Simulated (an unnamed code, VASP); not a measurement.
# Cross-check of Al20Si (S5(210) boundary in fcc Al with Si (substitutional)) between VASP and the unnamed code, part 2 of 2

Aim: how closely do two programs agree when they are given the same cell, functional and k mesh? Of the first pair: The structure shown is the start of the unnamed-code relaxation below; VASP solves that cell, so the two are compared at the walk's first step.

VASP 6.6.1 and the unnamed code.

So far: The starting structure; the unnamed code: relaxation, PBE.

### Step 3. VASP: single point, PBE, start cell, pair 1

Level of this step: PBE; plane waves and PAW (Al, Si) (VASP).

The same cell, functional, mesh and smearing now go to VASP, with its own data sets.

Lines of VASP's logs that name or quote its potential files are left out.

INCAR reads:

```
SYSTEM = Al20Si
PREC = Accurate
ENCUT = 400
EDIFF = 1E-06
NELM = 120
ISMEAR = -1
SIGMA = 0.1
LREAL = .FALSE.
ALGO = Normal
GGA = PE
NBANDS = 53
LORBIT = 11
LWAVE = .FALSE.
LCHARG = .FALSE.
ISIF = 2
LASPH = .TRUE.
GGA_COMPAT = .FALSE.
KPAR = 4
```

POSCAR reads:

```
Al20Si
1.0
    4.9577304970      0.0000000000      0.0000000000
    1.6525768323      3.6952741352      0.0000000000
    0.0000000000      0.0000000000     30.0082257911
Al Si
20 1
Direct
    0.5999999742      0.7000000129      0.1666209804
    0.2000000026      0.3999999987      0.1967845097
    0.8000000210      0.0999999895      0.2269480058
    0.4000000954      0.7999999523      0.2571115351
    0.0000000236      0.4999999882      0.2872750312
    0.6000000520      0.1999999740      0.3174385606
    0.1999999248      0.9000000376      0.3476020899
    0.7999999432      0.6000000284      0.3777655860
    0.3999999716      0.3000000142      0.4079291153
    0.7999999432      0.6000000284      0.4984196701
    0.1999999248      0.9000000376      0.5285831662
    0.6000000520      0.1999999740      0.5587466955
    0.0000000236      0.4999999882      0.5889102249
    0.4000000954      0.7999999523      0.6190737210
    0.8000000210      0.0999999895      0.6492372503
    0.2000000026      0.3999999987      0.6794007464
    0.5999999742      0.7000000129      0.7095642757
    0.9999998998      0.0000000501      0.7397278051
    0.3999999716      0.3000000142      0.7698913012
    0.7999999432      0.6000000284      0.8000548305
    0.0000000000      0.0000000000      0.4380926114
```

KPOINTS reads:

```
Automatic mesh
0
Gamma
6 6 1
0 0 0
```

PAW data sets: Al and Si (PBE family, release 64).

Command:

```
> mpirun -np 4 vasp_std
```

Numbers of over 12 decimals in the logs are rounded to 6 here.

What it wrote:

```text
[banner, memory and clock lines left out]
running    4 mpi-ranks, on    1 nodes
 distrk:  each k-point on    1 cores,    4 groups
 distr:  one band on    1 cores,    1 groups

 POSCAR found type information on POSCAR AlSi
 POSCAR found :  2 types and      21 ions
|                                                                             |
|               ----> ADVICE to this user running VASP <----                  |
|                                                                             |
|     You have a (more or less) 'large supercell' and for larger cells it     |
|     might be more efficient to use real-space projection operators.         |
|     Therefore, try LREAL= Auto in the INCAR file.                           |
|     Mind: For very accurate calculation, you might also keep the            |
|     reciprocal projection scheme (i.e. LREAL=.FALSE.).                      |
|                                                                             |

 LDA part: xc-table for (Slater+PW92), standard interpolation
 POSCAR, INCAR and KPOINTS ok, starting setup
 FFT: planning ... GRIDC
 FFT: planning ... GRID_SOFT
 FFT: planning ... GRID
 WAVECAR not read
 entering main loop
       N       E                     dE             d eps       ncg     rms          rms(c)
DAV:   1     0.107155742247E+03    0.10716E+03   -0.18068E+04  1378   0.753E+02
DAV:   2    -0.677573131590E+02   -0.17491E+03   -0.16085E+03  1732   0.129E+02
DAV:   3    -0.787621825063E+02   -0.11005E+02   -0.10530E+02  1868   0.290E+01
DAV:   4    -0.792187842898E+02   -0.45660E+00   -0.45303E+00  2044   0.669E+00
DAV:   5    -0.792375218523E+02   -0.18738E-01   -0.18726E-01  2095   0.134E+00    0.665E+00
DAV:   6    -0.799100385930E+02   -0.67252E+00   -0.11887E+01  1650   0.112E+01    0.542E+00
DAV:   7    -0.795941834210E+02    0.31586E+00   -0.26088E+01  1831   0.153E+01    0.484E+00
DAV:   8    -0.796117433963E+02   -0.17560E-01   -0.24576E+01  1890   0.135E+01    0.445E+00
DAV:   9    -0.768986758033E+02    0.27131E+01   -0.97252E+00  1763   0.928E+00    0.171E+00
DAV:  10    -0.768023434395E+02    0.96332E-01   -0.73783E-01  1679   0.243E+00    0.658E-01
DAV:  11    -0.768009045495E+02    0.14389E-02   -0.79933E-02  1764   0.882E-01    0.456E-01
DAV:  12    -0.767980353855E+02    0.28692E-02   -0.11412E-02  1855   0.324E-01    0.282E-01
DAV:  13    -0.767938797074E+02    0.41557E-02   -0.45373E-03  1676   0.188E-01    0.174E-01
DAV:  14    -0.767923837904E+02    0.14959E-02   -0.15538E-03  1716   0.146E-01    0.983E-02
DAV:  15    -0.767914560467E+02    0.92774E-03   -0.82572E-04  1692   0.101E-01    0.568E-02
DAV:  16    -0.767911917471E+02    0.26430E-03   -0.39260E-04  1852   0.528E-02    0.461E-02
DAV:  17    -0.767912382063E+02   -0.46459E-04   -0.16570E-04  1716   0.300E-02    0.217E-02
DAV:  18    -0.767918045654E+02   -0.56636E-03   -0.12992E-04  1636   0.267E-02    0.159E-02
DAV:  19    -0.767921971633E+02   -0.39260E-03   -0.25477E-05  1652   0.130E-02    0.121E-02
DAV:  20    -0.767924409831E+02   -0.24382E-03   -0.16020E-05  1634   0.866E-03    0.474E-03
DAV:  21    -0.767924822801E+02   -0.41297E-04   -0.15666E-06  1356   0.303E-03    0.228E-03
DAV:  22    -0.767925143046E+02   -0.32025E-04   -0.29640E-06  1349   0.273E-03    0.134E-03
DAV:  23    -0.767925163778E+02   -0.20732E-05   -0.18343E-07  1252   0.117E-03    0.912E-04
DAV:  24    -0.767925171274E+02   -0.74954E-06   -0.13545E-07  1173   0.856E-04
   1 F= -.76792517E+02 E0= -.76625571E+02  d E =-.333893E+00
```

OUTCAR, selected parts (step 3):

```text
ion  position               nearest neighbor table
   1  0.600  0.700  0.167-   3 2.86   3 2.86   4 2.86   2 2.86   2 2.86   2 2.86
   2  0.200  0.400  0.197-   5 2.86   3 2.86   3 2.86   3 2.86   4 2.86   4 2.86   1 2.86   1 2.86
                             1 2.86
   3  0.800  0.100  0.227-   2 2.86   2 2.86   5 2.86   5 2.86   2 2.86   4 2.86   4 2.86   1 2.86
                             1 2.86   6 2.86   4 2.86
   4  0.400  0.800  0.257-   5 2.86   6 2.86   6 2.86   3 2.86   3 2.86   1 2.86   2 2.86   2 2.86
                             5 2.86   5 2.86   7 2.86   3 2.86
   5  0.000  0.500  0.287-   2 2.86   4 2.86   3 2.86   3 2.86   4 2.86   4 2.86   6 2.86   6 2.86
                             6 2.86   8 2.86   7 2.86   7 2.86
   6  0.600  0.200  0.317-   7 2.86   8 2.86   8 2.86   4 2.86   4 2.86   5 2.86   5 2.86   3 2.86
                             5 2.86   9 2.86   7 2.86   7 2.86
   7  0.200  0.900  0.348-  21 2.86   6 2.86   8 2.86   8 2.86   8 2.86   9 2.86   9 2.86   5 2.86
                             5 2.86   4 2.86   6 2.86   6 2.86
   8  0.800  0.600  0.378-   6 2.86   6 2.86   7 2.86   7 2.86   7 2.86  21 2.86  21 2.86   9 2.86
                             9 2.86   9 2.86   5 2.86
   9  0.400  0.300  0.408-  21 2.86  21 2.86   7 2.86   7 2.86  21 2.86   8 2.86   8 2.86   8 2.86
                             6 2.86
  10  0.800  0.600  0.498-  12 2.86  12 2.86  11 2.86  11 2.86  11 2.86  13 2.86  21 2.86  21 2.86

  LATTYP: Found a base centered orthorhombic cell.
 ALAT       =     4.0479700000
 B/A-ratio  =     2.2360679775
 C/A-ratio  =     7.4131541961

 Subroutine GETGRP returns: Found  2 space group operations
 (whereof  2 operations were pure point group operations)

The static configuration has the point symmetry C_1h.

 Found     13 irreducible k-points:

   k-points           NKPTS =     13   k-points in BZ     NKDIM =     13   number of bands    NBANDS=     53

   dimension x,y,z NGX =    32 NGY =   28 NGZ =  196
   dimension x,y,z NGXF=    64 NGYF=   56 NGZF=  392

   ENCUT  =  400.0 eV  29.40 Ry    5.42 a.u.   8.08  6.60 48.94*2*pi/ulx,y,z

   NELECT =      64.0000    total number of electrons

 k-points in reciprocal lattice and weights: Automatic mesh
   0.00000000  0.00000000  0.00000000       0.028
   0.16666667  0.00000000  0.00000000       0.056
   0.33333333 -0.00000000  0.00000000       0.056
   0.50000000  0.00000000  0.00000000       0.028
   0.00000000  0.16666667  0.00000000       0.111
   0.33333333  0.16666667  0.00000000       0.111
   0.50000000  0.16666667  0.00000000       0.111
   0.00000000  0.33333333  0.00000000       0.111
   0.16666667  0.33333333  0.00000000       0.056
   0.50000000  0.33333333  0.00000000       0.111
  -0.33333333  0.33333333  0.00000000       0.056
   0.00000000  0.50000000  0.00000000       0.056
   0.16666667  0.50000000  0.00000000       0.111

 average (electrostatic) potential at core
       1 -77.1158       2 -77.0940       3 -77.0485       4 -77.0739       5 -77.0614
       6 -77.0358       7 -77.1270       8 -77.1824       9 -77.3101      10 -77.1432
      11 -77.1520      12 -77.0683      13 -77.0779      14 -77.0477      15 -77.0274
      16 -77.0369      17 -77.0580      18 -77.0395      19 -77.1181      20 -77.0663
      21 -86.1841

 E-fermi :   3.5923

 k-point     1 :       0.0000    0.0000    0.0000
  band No.  band energies     occupation
    ...
     27       2.8612      1.99866
     28       3.0805      1.98809
     29       3.1620      1.97328
     30       3.5013      1.42591
     31       3.6706      0.62694
     32       3.7332      0.39260
     33       3.7470      0.35099
     34       3.7757      0.27547
     35       4.0096      0.03034
     36       4.0713      0.01649
    ...

 k-point     2 :       0.1667    0.0000    0.0000
  band No.  band energies     occupation
    ...
     27       3.0975      1.98590
     28       3.2188      1.95333
     29       3.4036      1.73675
     30       3.5509      1.20371
     31       3.6335      0.79677
     32       3.9257      0.06883
     33       3.9388      0.06061
     34       3.9966      0.03446
     35       4.1437      0.00803
     36       4.2383      0.00312
    ...

 k-point     3 :       0.3333   -0.0000    0.0000
  band No.  band energies     occupation
    ...
     26       2.7777      1.99942
     27       3.1681      1.97163
     28       3.1830      1.96714
     29       3.4837      1.49511
     30       3.6513      0.71304
     31       3.7386      0.37595
     32       4.0669      0.01721
     33       4.4272      0.00047
     34       4.9430      0.00000
     35       4.9576      0.00000
    ...

  Total       -7.6101471     -6.2850918     -5.0022526      0.7407284     -0.0358220      0.0801003
  in kB      -22.1785799    -18.3169143    -14.5782806      2.1587367     -0.1043975      0.2334399
  external PRESSURE =     -18.3579249 kB  Pullay stress =       0.0000000 kB

  energy-cutoff  :      400.00
  volume of cell :      549.76
      direct lattice vectors                 reciprocal lattice vectors
     4.957730497  0.000000000  0.000000000     0.201705196 -0.090205306  0.000000000
     1.652576832  3.695274135  0.000000000     0.000000000  0.270615917  0.000000000
     0.000000000  0.000000000 30.008225791     0.000000000  0.000000000  0.033324196

 POSITION                                       TOTAL-FORCE (eV/Angst)
 -----------------------------------------------------------------------------------
      4.13144      2.58669      5.00000         0.025048     -0.011202      0.349042
      1.65258      1.47811      5.90515        -0.126017      0.056356     -0.290136
      4.13144      0.36953      6.81031         0.057231     -0.025594     -0.074031
      3.30515      2.95622      7.71546        -0.062736      0.028056      0.092482
      0.82629      1.84764      8.62061         0.080780     -0.036126      0.032079
      3.30515      0.73905      9.52577         0.017039     -0.007620     -0.053433
      2.47886      3.32575     10.43092         0.014010     -0.006265      0.064865
      4.95773      2.21716     11.33608         0.060147     -0.026899      0.264678
      2.47887      1.10858     12.24123         0.060620     -0.027110      0.448982
      4.95773      2.21716     14.95669        -0.036031      0.016114     -0.562636
      2.47886      3.32575     15.86184         0.120091     -0.053706     -0.460209
      3.30515      0.73905     16.76700        -0.108065      0.048328     -0.109144
      0.82629      1.84764     17.67215         0.131239     -0.058692     -0.038227
      3.30515      2.95622     18.57730         0.001333     -0.000596      0.016530
      4.13144      0.36953     19.48246         0.034790     -0.015559      0.013536
      1.65258      1.47811     20.38761         0.040847     -0.018267     -0.048207
      4.13144      2.58669     21.29276        -0.040381      0.018059     -0.009018
      4.95773      0.00000     22.19792        -0.008524      0.003812      0.067644
      2.47887      1.10858     23.10307        -0.038526      0.017229      0.266856
      4.95773      2.21716     24.00823        -0.016064      0.007184     -0.308071
      0.00000      0.00000     13.14638        -0.206832      0.092498      0.336416
 -----------------------------------------------------------------------------------
    total drift:                               -0.000005      0.000003      0.000095

  FREE ENERGIE OF THE ION-ELECTRON SYSTEM (eV)
  ---------------------------------------------------
  free  energy   TOTEN  =       -76.7925171274 eV

  energy  without entropy=      -76.4586240907  energy(sigma->0) =      -76.62557061

 total charge
# of ion       s       p       d       tot
------------------------------------------
    1        0.503   0.259   0.000   0.761
    2        0.444   0.313   0.000   0.757
    3        0.439   0.329   0.000   0.768
    4        0.425   0.341   0.000   0.766
    5        0.435   0.333   0.000   0.768
    6        0.428   0.341   0.000   0.770
    7        0.432   0.327   0.000   0.759
    8        0.441   0.315   0.000   0.755
    9        0.453   0.285   0.000   0.739
   10        0.452   0.293   0.000   0.745
   11        0.436   0.314   0.000   0.750
   12        0.440   0.325   0.000   0.766
   13        0.430   0.335   0.000   0.765
   14        0.430   0.337   0.000   0.767
   15        0.430   0.341   0.000   0.770
   16        0.435   0.335   0.000   0.770
   17        0.426   0.341   0.000   0.767
   18        0.440   0.328   0.000   0.768
   19        0.445   0.310   0.000   0.755
   20        0.501   0.261   0.000   0.762
   21        0.823   0.725   0.000   1.548
--------------------------------------------------
tot          9.689   7.088   0.000  16.778

[... 3 further parts left out ...]
```

### Step 4. Side by side

Known differences besides the potentials themselves: the cutoff is 420 eV in the unnamed code and 400 eV in VASP. Total energies have different zeros and are not compared.

Forces on 10 of the 21 atoms, those with the largest forces and the largest differences (eV/Å; atoms numbered as in POSCAR):

```tsv
atom	unnamed code x, y, z	VASP x, y, z
Al1	0.025, -0.011, 0.349	0.025, -0.011, 0.349
Al2	-0.126, 0.056, -0.290	-0.126, 0.056, -0.290
Al3	0.057, -0.026, -0.075	0.057, -0.026, -0.074
Al6	0.017, -0.008, -0.052	0.017, -0.008, -0.053
Al7	0.014, -0.006, 0.066	0.014, -0.006, 0.065
Al9	0.060, -0.027, 0.449	0.061, -0.027, 0.449
Al10	-0.036, 0.016, -0.563	-0.036, 0.016, -0.563
Al11	0.120, -0.054, -0.460	0.120, -0.054, -0.460
Al20	-0.016, 0.007, -0.308	-0.016, 0.007, -0.308
Si21	-0.206, 0.092, 0.336	-0.207, 0.092, 0.336
```

The forces differ by 0.4 meV/Å r.m.s., which is 0.3 % of the r.m.s. force of 0.154 eV/Å (both taken over all components).

### Step 5. The unnamed code: relaxation, PBE

This run makes the geometry at which the two programs are then compared.

The structure compared here is the end of the unnamed-code relaxation.

This is the run of step 2 again, met here at its other cell.

### Step 6. VASP: single point, PBE, relaxed atoms in a fixed cell, pair 2

The same cell, functional, mesh and smearing now go to VASP, with its own data sets.

INCAR is that of step 3.

POSCAR reads:

```
Al20Si
1.0
    4.9577304970      0.0000000000      0.0000000000
    1.6525768323      3.6952741352      0.0000000000
    0.0000000000      0.0000000000     30.0082257911
Al Si
20 1
Direct
    0.6000000000      0.7000000000      0.1666209804
    0.2000000000      0.4000000000      0.1967844967
    0.8000000000      0.1000000000      0.2269480130
    0.4000000000      0.8000000000      0.2571115294
    0.0046883498      0.4976558251      0.2888093897
    0.6021343375      0.1989328312      0.3187225851
    0.2121722331      0.8939138834      0.3477198131
    0.7852168117      0.6073915941      0.3774837998
    0.3988073723      0.3005963138      0.4330326739
    0.7838249651      0.6080875174      0.4750049675
    0.2043137572      0.8978431214      0.5040121732
    0.5958584175      0.2020707912      0.5333574845
    0.0033370437      0.4983314781      0.5635821902
    0.4073830754      0.7963084623      0.5939309602
    0.8073311334      0.0963344333      0.6237371333
    0.2053167976      0.3973416012      0.6544317968
    0.5955807614      0.7022096192      0.6835654452
    0.9980050861      0.0009974569      0.7138139033
    0.3902094384      0.3048952808      0.7478177420
    0.7926426951      0.6036786524      0.7704989134
    0.9892310967      0.0053844516      0.4256358673
```

KPOINTS is that of step 3.

Command:

```
> mpirun -np 4 vasp_std
```

What it wrote:

```text
[banner, memory and clock lines left out]
running    4 mpi-ranks, on    1 nodes
[...]
[... a notice as in an earlier step ...]

 LDA part: xc-table for (Slater+PW92), standard interpolation
 POSCAR, INCAR and KPOINTS ok, starting setup
[...]
entering main loop
       N       E                     dE             d eps       ncg     rms          rms(c)
DAV:   1     0.114438736877E+03    0.11444E+03   -0.18160E+04  1378   0.754E+02
DAV:   2    -0.677139022334E+02   -0.18215E+03   -0.16742E+03  1721   0.133E+02
DAV:   3    -0.792118365252E+02   -0.11498E+02   -0.10992E+02  1900   0.298E+01
DAV:   4    -0.796677232250E+02   -0.45589E+00   -0.45315E+00  2028   0.675E+00
[...]
DAV:  23    -0.774488952301E+02   -0.90235E-05   -0.58399E-07  1287   0.153E-03    0.840E-04
DAV:  24    -0.774488963559E+02   -0.11258E-05   -0.87001E-08  1180   0.887E-04    0.631E-04
DAV:  25    -0.774488967318E+02   -0.37589E-06   -0.61763E-08  1119   0.694E-04
   1 F= -.77448897E+02 E0= -.77307556E+02  d E =-.282682E+00
```

From OUTCAR (step 6):

```text
  Total       -3.8322145     -4.0614619     -1.0181559     -0.1281532     -0.1642127      0.3671908
  in kB      -11.1683880    -11.8364935     -2.9672557     -0.3734823     -0.4785722      1.0701200
  external PRESSURE =      -8.6573791 kB  Pullay stress =       0.0000000 kB

 POSITION                                       TOTAL-FORCE (eV/Angst)
 -----------------------------------------------------------------------------------
      4.13144      2.58669      5.00000        -0.040344      0.018042      0.395522
      1.65258      1.47811      5.90515        -0.049241      0.022021     -0.227978
      4.13144      0.36953      6.81031         0.025626     -0.011460     -0.045453
      3.30515      2.95622      7.71546         0.048968     -0.021899     -0.083901
      0.84566      1.83897      8.66666         0.000263     -0.000118     -0.002714
      3.31397      0.73511      9.56430         0.000813     -0.000364     -0.012445
      2.52915      3.30326     10.43445         0.006148     -0.002750     -0.007186
      4.89665      2.24448     11.32762        -0.019629      0.008778     -0.011462
      2.47394      1.11079     12.99454         0.018311     -0.008189      0.004699
      4.89090      2.24705     14.25406         0.002746     -0.001228      0.004731
      2.49669      3.31778     15.12451         0.007052     -0.003154     -0.003492
      3.28804      0.74671     16.00511         0.001473     -0.000659     -0.006795
      0.84008      1.84147     16.91210         0.000743     -0.000332     -0.002463
      3.33566      2.94258     17.82281         0.003872     -0.001732      0.002320
[...]
-----------------------------------------------------------------------------------
    total drift:                                0.000005     -0.000009      0.000039

  FREE ENERGIE OF THE ION-ELECTRON SYSTEM (eV)
  ---------------------------------------------------
  free  energy   TOTEN  =       -77.4488967318 eV

  energy  without entropy=      -77.1662147244  energy(sigma->0) =      -77.30755573

[... 2 parts as in an earlier step ...]

[... 1 further part left out ...]
[key lines of the parts left out:]
E-fermi :   3.5446
```

### Step 7. Side by side

Forces on 10 of the 21 atoms, those with the largest forces and the largest differences (eV/Å; atoms numbered as in POSCAR):

```tsv
atom	unnamed code x, y, z	VASP x, y, z
Al1	-0.040, 0.018, 0.395	-0.040, 0.018, 0.396
Al2	-0.049, 0.022, -0.228	-0.049, 0.022, -0.228
Al3	0.026, -0.011, -0.046	0.026, -0.011, -0.045
Al4	0.049, -0.022, -0.083	0.049, -0.022, -0.084
Al7	0.006, -0.003, -0.008	0.006, -0.003, -0.007
Al8	-0.020, 0.009, -0.011	-0.020, 0.009, -0.011
Al9	0.018, -0.008, 0.005	0.018, -0.008, 0.005
Al11	0.007, -0.003, -0.002	0.007, -0.003, -0.003
Al18	0.002, -0.001, -0.005	0.002, -0.001, -0.007
Si21	-0.013, 0.006, 0.022	-0.013, 0.006, 0.023
```

The forces differ by 0.5 meV/Å r.m.s., which is 0.8 % of the r.m.s. force of 0.060 eV/Å (both taken over all components).

### Step 8. Results

| Item | Value |
| --- | --- |
| r.m.s. force difference (single point, PBE, start cell, pair 1) | 0.43 meV/Å |
| r.m.s. force difference (single point, PBE, relaxed atoms in a fixed cell, pair 2) | 0.49 meV/Å |

What this shows: The r.m.s. force difference is 0.49 meV/Å (single point, PBE, relaxed atoms in a fixed cell, pair 2), within the 12 meV/Å picked in this series as the mark of a large difference. How closely two codes agree says nothing of how well the functional describes the real material.

[Lines on the potential files, build, host, timing and source positions are cut from VASP's logs without a mark.]

[Logs are printed without paths, hosts, clocks, repeated set-up lines and the standing remarks that a program may print on its own settings, such as how far it seeks lower states.]

[Hosts, paths, dates, database ids (printed as entryN), source tags and the programs' standing remarks are cut or masked in the printed files.]

[VASP runs that did not converge can be left out without a line of their own.]
